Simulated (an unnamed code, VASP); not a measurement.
# Zr36N (N/Zr(0001)) in two plane-wave programs

One calculation is typed for both programs; each brings its own data sets. How far apart do they land? The structure shown is the start of the unnamed-code relaxation below; VASP solves that cell, so the two are compared at the walk's first step.

Main program and level: unnamed code; plane waves, with VASP 6.6.1 beside it; PBE.

## (1) The starting structure

The cell holds 37 atoms: 36 Zr and 1 N. Its edges and angles: a = 9.690 Å, b = 9.690 Å, c = 27.400 Å, α = 90.0°, β = 90.0°, γ = 60.0°. Vacuum lies along c.

## (2) the unnamed code: relaxation, PBE

The unnamed code runs on its default PAW (the set named soft_2) files.

The two programs are compared at the cell with which this relaxation starts, whose forces are those of its first step.

input.yaml reads:

```yaml
crystal:
  lattice:
    - [9.69, 0.0, 0.0]
    - [4.845, 8.3917861626, 0.0]
    - [0.0, 0.0, 27.3999886225]
  atoms:
    - { symbol: Zr, position: [0.2222222222, 0.2222222222, 0.3284672897] }
    - { symbol: Zr, position: [0.0, 0.0, 0.4223613068] }
    - { symbol: Zr, position: [0.2222222222, 0.2222222222, 0.5198892304] }
    - { symbol: Zr, position: [0.0, 0.0, 0.6089277816] }
    - { symbol: Zr, position: [0.2222222222, 0.5555555556, 0.3284672897] }
    - { symbol: Zr, position: [0.0, 0.3333333333, 0.4223613068] }
    - { symbol: Zr, position: [0.2222222222, 0.5555555556, 0.5198892304] }
    - { symbol: Zr, position: [0.0, 0.3333333333, 0.6089277816] }
    - { symbol: Zr, position: [0.2222222222, 0.8888888889, 0.3284672897] }
    - { symbol: Zr, position: [0.0, 0.6666666667, 0.4223613068] }
    - { symbol: Zr, position: [0.2222222222, 0.8888888889, 0.5198892304] }
    - { symbol: Zr, position: [0.0, 0.6666666667, 0.6089277816] }
    - { symbol: Zr, position: [0.5555555556, 0.2222222222, 0.3284672897] }
    - { symbol: Zr, position: [0.3333333333, 0.0, 0.4223613068] }
    - { symbol: Zr, position: [0.5555555556, 0.2222222222, 0.5198892304] }
    - { symbol: Zr, position: [0.3333333333, 0.0, 0.6089277816] }
    - { symbol: Zr, position: [0.5555555556, 0.5555555556, 0.3284672897] }
    - { symbol: Zr, position: [0.3333333333, 0.3333333333, 0.4223613068] }
    - { symbol: Zr, position: [0.5555555556, 0.5555555556, 0.5198892304] }
    - { symbol: Zr, position: [0.3333333333, 0.3333333333, 0.6089277816] }
    - { symbol: Zr, position: [0.5555555556, 0.8888888889, 0.3284672897] }
    - { symbol: Zr, position: [0.3333333333, 0.6666666667, 0.4223613068] }
    - { symbol: Zr, position: [0.5555555556, 0.8888888889, 0.5198892304] }
    - { symbol: Zr, position: [0.3333333333, 0.6666666667, 0.6089277816] }
    - { symbol: Zr, position: [0.8888888889, 0.2222222222, 0.3284672897] }
    - { symbol: Zr, position: [0.6666666667, 0.0, 0.4223613068] }
    - { symbol: Zr, position: [0.8888888889, 0.2222222222, 0.5198892304] }
    - { symbol: Zr, position: [0.6666666667, 0.0, 0.6089277816] }
    - { symbol: Zr, position: [0.8888888889, 0.5555555556, 0.3284672897] }
    - { symbol: Zr, position: [0.6666666667, 0.3333333333, 0.4223613068] }
    - { symbol: Zr, position: [0.8888888889, 0.5555555556, 0.5198892304] }
    - { symbol: Zr, position: [0.6666666667, 0.3333333333, 0.6089277816] }
    - { symbol: Zr, position: [0.8888888889, 0.8888888889, 0.3284672897] }
    - { symbol: Zr, position: [0.6666666667, 0.6666666667, 0.4223613068] }
    - { symbol: Zr, position: [0.8888888889, 0.8888888889, 0.5198892304] }
    - { symbol: Zr, position: [0.6666666667, 0.6666666667, 0.6089277816] }
    - { symbol: "N", position: [0.1111111111, 0.1111111111, 0.6715327103] }
kpoints:
  mp_grid: { grid: [4, 4, 1] }
hamiltonian:
  xc: pbe
scf:
  occupations: { method: fermi_dirac, width: 0.1 }
  convergence: { dr2_threshold: 1.0e-08 }
efield:
  axis: 3
  dipole_correction: true
  ramp_position: 0.97
  ramp_width: 0.06
relax:
  f_tol: 0.02
  max_steps: 60
  constraints:
    - { sites: [0, 1, 4, 5, 8, 9, 12, 13, 16, 17, 20, 21, 24, 25, 28, 29, 32, 33] }
output:
  write_potential: true
  write_density: true
  volumetric_format: npy
```

On the command line:

```sh
dft run input.yaml --threads 4 --pin off --max-ram 16384MiB --backend cpu --events-out ev --progress --plain --runs-dir out
```

Numbers of over 12 decimals in the logs are rounded to 6 here.

What it wrote:

```text
Engine: dft, aarch64-unknown-linux-gnu
Pseudopotentials: kind: paw
Pseudopotential: Zr, paw, valence charge 12, recommended cutoff 420 eV (normal), Zr.paw
Pseudopotential: N, paw, valence charge 5, recommended cutoff 420 eV (normal), N.paw
Functional definition: PBE
  parameter kappa = 0.804
  parameter beta = 0.066725
  exchange = pbe_x(kappa = kappa, mu = beta*pi^2/3)
  correlation = pbe_c(beta = beta)
Crystal: 37 atoms, lattice volume = 2228.069 Å³
Basis set: ecut = 420 eV, 43615 PW (Γ), exchange–correlation on 144×144×384 points (8 copies of the dense FFT grid, shifted against one another)
Bands: 263, of which v1, the nominal top of the filled ones, is band 219 counted from 1 (218 counted from 0)
Symmetry: 6 space group operations
Space group: P3m1 (ITA 156), of the structure as read, at distance tolerance 1.3e-4 Å
k-points: 4 of 16 (time reversal used)
Non-local potential: Zr, projectors of the file, l = 0: 3, l = 1: 2, l = 2: 2, l = 3: 2
Non-local potential: N, projectors of the file, l = 0: 2, l = 1: 2, l = 2: 1
PAW form: soft (Blöchl's): semilocal exchange-correlation on the pseudo side does not see the compensation charge
PAW one-centre angular grid: Zr, 590 points (default); XC on 64 Gauss nodes
PAW one-centre angular grid: N, 110 points (default); XC on 64 Gauss nodes
Initial density: superposition of atomic densities (neutral atoms: chi_scale 0, normalization atom), corrected by the library's trained network
Initial wavefunctions: pseudopotential atomic-orbital guess
Functional: x = pbe(κ = 0.804, μ = 0.219515), c = pbe(β = 0.066725)
SCF iter   1: F=—  HF=-150986.253706 eV  |F-HF|=—  |Δ(HF+E_count)|=         —  Δρ=4.85e-3  dr2=6.92e0  ethr=1.77e-3  p=-0.253 e·Å  D=-2.05e-2 V/Å  ΔV_dip=0.56 eV  dr2_dipole=8.82e-1  V_vac-E_F(+/−)=4.65/4.09 eV  ⟨swp⟩=10.5  Hψ=5271  notcnv=0
efield: sawtooth ramp at fractional position 0.9700 (set: `efield.ramp_position`, or a place that a band, a saddle search or an elastic batch's reference lends), width 0.0600; the density the first Hamiltonian is built on has a dipole p = -0.253 e·Å; the dipole correction subtracts the counter field D = -2.05e-2 V/Å, which shifts the + side's vacuum level by +0.56 eV against the − side's; the planar-averaged density in the ramp window peaks in size at 2.5e-5 e/Å³
preconditioner: auto → LDOS  [metal: Δε(μ)=0.015 eV  Ē_g=2.409 eV  σ=0.100 eV  W_gap=0.04  n_scr=348 (ndim 8)  ℏωp=9.6 eV  f_vac=0.548  D(μ)=59.58/eV (n_scr^D=420)  β→1.0]
SCF iter   2: F=—  HF=-150986.102136 eV  |F-HF|=—  |Δ(HF+E_count)|=   1.52e-1  Δρ=1.30e-3  dr2=1.09e-1  ethr=1.58e-3  p=-0.215 e·Å  D=-1.75e-2 V/Å  ΔV_dip=0.48 eV  dr2_dipole=6.50e-3  V_vac-E_F(+/−)=4.62/4.14 eV  ⟨swp⟩=1.2  Hψ=1214  notcnv=0
SCF iter   3: F=—  HF=-150986.110697 eV  |F-HF|=—  |Δ(HF+E_count)|=   8.56e-3  Δρ=3.89e-4  dr2=1.09e-2  ethr=2.49e-5  p=-0.206 e·Å  D=-1.67e-2 V/Å  ΔV_dip=0.46 eV  dr2_dipole=3.73e-5  V_vac-E_F(+/−)=4.63/4.17 eV  ⟨swp⟩=3.8  Hψ=1377  notcnv=0
SCF iter   4: F=—  HF=-150986.111492 eV  |F-HF|=—  |Δ(HF+E_count)|=   7.95e-4  Δρ=1.30e-4  dr2=1.12e-3  ethr=2.50e-6  p=-0.203 e·Å  D=-1.65e-2 V/Å  ΔV_dip=0.45 eV  dr2_dipole=7.17e-6  V_vac-E_F(+/−)=4.62/4.17 eV  ⟨swp⟩=3.8  Hψ=1572  notcnv=0
SCF iter   5: F=—  HF=-150986.111735 eV  |F-HF|=—  |Δ(HF+E_count)|=   2.43e-4  Δρ=5.70e-5  dr2=1.65e-4  ethr=2.57e-7  p=-0.200 e·Å  D=-1.63e-2 V/Å  ΔV_dip=0.45 eV  dr2_dipole=1.38e-6  V_vac-E_F(+/−)=4.62/4.17 eV  ⟨swp⟩=5.0  Hψ=1685  notcnv=0
SCF iter   6: F=—  HF=-150986.111771 eV  |F-HF|=—  |Δ(HF+E_count)|=   3.60e-5  Δρ=2.15e-5  dr2=1.96e-5  ethr=3.78e-8  p=-0.199 e·Å  D=-1.61e-2 V/Å  ΔV_dip=0.44 eV  dr2_dipole=1.40e-7  V_vac-E_F(+/−)=4.61/4.17 eV  ⟨swp⟩=3.2  Hψ=1556  notcnv=0
SCF iter   7: F=—  HF=-150986.111855 eV  |F-HF|=—  |Δ(HF+E_count)|=   8.39e-5  Δρ=5.97e-6  dr2=2.95e-6  ethr=4.48e-9  p=-0.198 e·Å  D=-1.61e-2 V/Å  ΔV_dip=0.44 eV  dr2_dipole=3.18e-10  V_vac-E_F(+/−)=4.61/4.17 eV  ⟨swp⟩=4.2  Hψ=1708  notcnv=0
SCF iter   8: F=—  HF=-150986.111856 eV  |F-HF|=—  |Δ(HF+E_count)|=   1.66e-6  Δρ=1.75e-6  dr2=2.26e-7  ethr=6.75e-10  p=-0.197 e·Å  D=-1.60e-2 V/Å  ΔV_dip=0.44 eV  dr2_dipole=1.08e-8  V_vac-E_F(+/−)=4.61/4.17 eV  ⟨swp⟩=2.8  Hψ=1432  notcnv=0
SCF iter   9: F=—  HF=-150986.111857 eV  |F-HF|=—  |Δ(HF+E_count)|=   1.67e-7  Δρ=7.04e-7  dr2=2.76e-8  ethr=5.16e-11  p=-0.197 e·Å  D=-1.60e-2 V/Å  ΔV_dip=0.44 eV  dr2_dipole=6.05e-11  V_vac-E_F(+/−)=4.61/4.17 eV  ⟨swp⟩=5.8  Hψ=2428  notcnv=0
SCF iter  10: F=-150986.111857 eV  HF=-150986.111857 eV  |F-HF|=1.20e-8  |Δ(HF+E_count)|=   7.68e-8  Δρ=2.86e-7  dr2=5.42e-9  ethr=2.29e-12  p=-0.197 e·Å  D=-1.60e-2 V/Å  ΔV_dip=0.44 eV  dr2_dipole=7.14e-10  V_vac-E_F(+/−)=4.61/4.17 eV  ⟨swp⟩=16.2  Hψ=10358  notcnv=0
SCF 1 converged in 10 iterations: F = -150986.111857 eV  dr2 = 5.42e-9
[...]
k-point 2: bands = [... 215 lower, 2.7061, 2.7394, 2.7645, 2.7695, 2.8438, 2.8486, 2.8567, 2.8850, ... 40 higher]
  k-point 3: bands = [... 215 lower, 2.6350, 2.6642, 2.7063, 2.7865, 2.8102, 2.8350, 2.8540, 2.8708, ... 40 higher]
--- Relaxed structure (7 steps of the walk, 7 accepted, 0 SCFs on fresh bases) ---
  F+E_penalty+E_count = -150989.13441203 eV   max|allowed force component| = 1.761e-2 eV/Å
  atoms:
    - { symbol: Zr, position: [0.222222, 0.222222, 0.3284672897] }
    - { symbol: Zr, position: [1.1111101403313757e-11, 1.1111101403313758e-11, 0.422361] }
    - { symbol: Zr, position: [0.221483, 0.221483, 0.520563] }
    - { symbol: Zr, position: [0.00136737, 0.00136737, 0.615189] }
    - { symbol: Zr, position: [0.222222, 0.555556, 0.3284672897] }
    - { symbol: Zr, position: [1.1111112030448567e-11, 0.333333, 0.422361] }
    - { symbol: Zr, position: [0.220766, 0.556284, 0.518525] }
    - { symbol: Zr, position: [0.00136737, 0.330599, 0.615189] }
    - { symbol: Zr, position: [0.222222, 0.888889, 0.3284672897] }
    - { symbol: Zr, position: [-2.2222224060897133e-11, 0.666667, 0.422361] }
    - { symbol: Zr, position: [0.221483, 0.890366, 0.520563] }
    - { symbol: Zr, position: [0.00347183, 0.664931, 0.608396] }
    - { symbol: Zr, position: [0.555556, 0.222222, 0.3284672897] }
    - { symbol: Zr, position: [0.333333, 1.1111101403313758e-11, 0.422361] }
    - { symbol: Zr, position: [0.556284, 0.220766, 0.518525] }
    - { symbol: Zr, position: [0.330599, 0.00136737, 0.615189] }
    - { symbol: Zr, position: [0.555556, 0.555556, 0.3284672897] }
    - { symbol: Zr, position: [0.333333, 0.333333, 0.422361] }
    - { symbol: Zr, position: [0.556284, 0.556284, 0.518525] }
    - { symbol: Zr, position: [0.335690, 0.335690, 0.607784] }
    - { symbol: Zr, position: [0.555556, 0.888889, 0.3284672897] }
    - { symbol: Zr, position: [0.333333, 0.666667, 0.422361] }
    - { symbol: Zr, position: [0.555782, 0.888776, 0.519751] }
    - { symbol: Zr, position: [0.335690, 0.661954, 0.607784] }
[...]
- { symbol: Zr, position: [0.888889, 0.555556, 0.3284672897] }
    - { symbol: Zr, position: [0.666667, 0.333333, 0.422361] }
    - { symbol: Zr, position: [0.888776, 0.555782, 0.519751] }
    - { symbol: Zr, position: [0.661954, 0.335690, 0.607784] }
    - { symbol: Zr, position: [0.888889, 0.888889, 0.3284672897] }
    - { symbol: Zr, position: [0.666667, 0.666667, 0.422361] }
    - { symbol: Zr, position: [0.888776, 0.888776, 0.519751] }
    - { symbol: Zr, position: [0.664931, 0.664931, 0.608396] }
    - { symbol: N, position: [0.111111, 0.111111, 0.647397] }
```

Wall time 14 min (4 threads of Arm Neoverse V2, shared host); peak memory 9.5 GiB.

## (3) VASP: single point, PBE, start cell

The same cell, functional, mesh and smearing now go to VASP, with its own data sets.

Lines of VASP's logs that name or quote its potential files are left out.

INCAR reads:

```
SYSTEM = Zr36N
PREC = Accurate
ENCUT = 520
EDIFF = 1E-06
NELM = 120
ISMEAR = -1
SIGMA = 0.1
LREAL = Auto
ALGO = Normal
GGA = PE
NBANDS = 256
LASPH = .TRUE.
LORBIT = 11
LWAVE = .FALSE.
LCHARG = .FALSE.
ISIF = 2
LDIPOL = .TRUE.
IDIPOL = 3
DIPOL = 0.5 0.5 0.475
LVHAR = .TRUE.
GGA_COMPAT = .FALSE.
NELMDL = -8
KPAR = 4
```

POSCAR reads:

```
Zr36N
1.0
    9.6900000000      0.0000000000      0.0000000000
    4.8450000000      8.3917861626      0.0000000000
    0.0000000000      0.0000000000     27.3999886225
Zr N
36 1
Direct
    0.2222222056      0.2222222620      0.3284672897
    0.9999999823      0.0000000387      0.4223613068
    0.2222222056      0.2222222620      0.5198892305
    0.9999999823      0.0000000387      0.6089277711
    0.2222222056      0.5555555921      0.3284672897
    0.9999999823      0.3333333688      0.4223613068
    0.2222222056      0.5555555921      0.5198892305
    0.9999999823      0.3333333688      0.6089277711
    0.2222222056      0.8888889222      0.3284672897
    0.9999999855      0.6666667021      0.4223613068
    0.2222222056      0.8888889222      0.5198892305
    0.9999999855      0.6666667021      0.6089277711
    0.5555555357      0.2222222620      0.3284672897
    0.3333333124      0.0000000387      0.4223613068
    0.5555555357      0.2222222620      0.5198892305
    0.3333333124      0.0000000387      0.6089277711
    0.5555555357      0.5555555921      0.3284672897
    0.3333333156      0.3333333720      0.4223613068
    0.5555555357      0.5555555921      0.5198892305
    0.3333333156      0.3333333720      0.6089277711
    0.5555555389      0.8888889254      0.3284672897
    0.3333333156      0.6666667021      0.4223613068
    0.5555555389      0.8888889254      0.5198892305
    0.3333333156      0.6666667021      0.6089277711
    0.8888888658      0.2222222620      0.3284672897
    0.6666666457      0.0000000419      0.4223613068
    0.8888888658      0.2222222620      0.5198892305
    0.6666666457      0.0000000419      0.6089277711
    0.8888888690      0.5555555953      0.3284672897
    0.6666666457      0.3333333720      0.4223613068
    0.8888888690      0.5555555953      0.5198892305
    0.6666666457      0.3333333720      0.6089277711
    0.8888888690      0.8888889254      0.3284672897
    0.6666666457      0.6666667021      0.4223613068
    0.8888888690      0.8888889254      0.5198892305
    0.6666666457      0.6666667021      0.6089277711
    0.1111110923      0.1111111487      0.6715327241
```

KPOINTS reads:

```
Automatic mesh
0
Gamma
4 4 1
0 0 0
```

PAW data sets: Zr_sv and N (PBE family, release 64).

On the command line:

```sh
mpirun -np 4 vasp_std
```

What it wrote:

```text
[banner, memory and clock lines left out]
running    4 mpi-ranks, on    1 nodes
[...]
LDA part: xc-table for (Slater+PW92), standard interpolation
 POSCAR, INCAR and KPOINTS ok, starting setup
[...]
entering main loop
       N       E                     dE             d eps       ncg     rms          rms(c)
DAV:   1     0.498035766131E+04    0.49804E+04   -0.21928E+05  2432   0.150E+03
DAV:   2     0.192736217021E+03   -0.47876E+04   -0.46968E+04  2368   0.465E+02
DAV:   3    -0.247350270466E+03   -0.44009E+03   -0.42847E+03  3248   0.100E+02
DAV:   4    -0.317695177738E+03   -0.70345E+02   -0.69404E+02  3776   0.374E+01
[...]
DAV:  44    -0.299238432675E+03   -0.20883E-05   -0.10988E-06  1216   0.466E-04    0.467E-04
DAV:  45    -0.299238434480E+03   -0.18042E-05   -0.97064E-07  1216   0.407E-04    0.334E-04
DAV:  46    -0.299238434833E+03   -0.35302E-06   -0.77470E-07  1216   0.234E-04
   1 F= -.29923843E+03 E0= -.29826866E+03  d E =-.193956E+01
```

OUTCAR, selected parts (step 3):

```text
  Total      -16.1712166    -16.1712166    -17.6181110      0.0000000      0.0000000      0.0000000
  in kB      -11.6285271    -11.6285271    -12.6689714      0.0000000      0.0000000      0.0000000
  external PRESSURE =     -11.9753419 kB  Pullay stress =       0.0000000 kB

 POSITION                                       TOTAL-FORCE (eV/Angst)
 -----------------------------------------------------------------------------------
      3.23000      1.86484      9.00000         0.002449      0.001414      0.447159
      9.69000      0.00000     11.57270         0.000008      0.000005     -0.424360
      3.23000      1.86484     14.24496         0.013855      0.007999     -0.099310
      9.69000      0.00000     16.68461         1.106154      0.638638      2.023947
      4.84500      4.66210      9.00000        -0.013774      0.007953      0.465883
     11.30500      2.79726     11.57270         0.000000     -0.000009     -0.424360
      4.84500      4.66210     14.24496        -0.061753      0.035653      0.038258
     11.30500      2.79726     16.68461         0.000000     -1.277277      2.023947
      6.46000      7.45937      9.00000         0.000000     -0.002828      0.447159
     12.92000      5.59452     11.57270         0.014440     -0.008337     -0.504111
      6.46000      7.45937     14.24496         0.000000     -0.015998     -0.099310
     12.92000      5.59452     16.68461         0.004396     -0.002538     -0.055381
      6.46000      1.86484      9.00000         0.000000     -0.015905      0.465883
      3.23000      0.00000     11.57270        -0.000008      0.000005     -0.424360
[...]
-----------------------------------------------------------------------------------
    total drift:                               -0.000026     -0.020651     -0.016865

  FREE ENERGIE OF THE ION-ELECTRON SYSTEM (eV)
  ---------------------------------------------------
  free  energy   TOTEN  =      -299.2384348326 eV

  energy  without entropy=     -297.2988766142  energy(sigma->0) =     -298.26865572

[... 3 further parts left out ...]
[key lines of the parts left out:]
E-fermi :   0.7743
```

This run has no spin polarisation. Its electron count is odd, so without a moment it is a metal by construction.

## (4) Comparison

Known differences besides the potentials themselves: the cutoff is 420 eV in the unnamed code and 520 eV in VASP (PREC = Accurate, projectors in real space). Total energies have different zeros and are not compared.

Forces on 9 of the 37 atoms, those with the largest forces and the largest differences (eV/Å; atoms numbered as in POSCAR):

| atom | unnamed code x, y, z | VASP x, y, z |
| --- | --- | --- |
| Zr4 | 1.108, 0.640, 2.022 | 1.106, 0.639, 2.024 |
| Zr8 | 0.000, -1.279, 2.022 | 0.000, -1.277, 2.024 |
| Zr10 | 0.014, -0.008, -0.501 | 0.014, -0.008, -0.504 |
| Zr16 | -1.108, 0.640, 2.022 | -1.106, 0.639, 2.024 |
| Zr18 | 0.004, 0.002, -0.449 | 0.004, 0.002, -0.452 |
| Zr26 | 0.000, 0.017, -0.501 | 0.000, 0.017, -0.504 |
| Zr30 | -0.004, 0.002, -0.449 | -0.004, 0.002, -0.452 |
| Zr34 | -0.014, -0.008, -0.501 | -0.014, -0.008, -0.504 |
| N37 | 0.000, 0.000, -5.189 | 0.000, 0.000, -5.180 |

The forces differ by 1.5 meV/Å r.m.s., which is 0.2 % of the r.m.s. force of 0.659 eV/Å (both taken over all components). Where the cell holds vacuum, a pressure given here is an average over it and none of the material.

## (5) Outcome

* r.m.s. force difference (single point, PBE, start cell): 0.23 % of the r.m.s. force

The r.m.s. force difference is 0.23 % of the r.m.s. force (single point, PBE, start cell), within the 3 % picked in this series as the mark of a large difference. How closely two codes agree says nothing of how well the functional describes the real material.

[Lines on the potential files, build, host, timing and source positions are cut from VASP's logs without a mark.]

[Logs are printed without paths, hosts, clocks, repeated set-up lines and the standing remarks that a program may print on its own settings, such as how far it seeks lower states.]

[Hosts, paths, dates, database ids (printed as entryN), source tags and the programs' standing remarks are cut or masked in the printed files.]

[VASP runs that did not converge can be left out without a line of their own.]
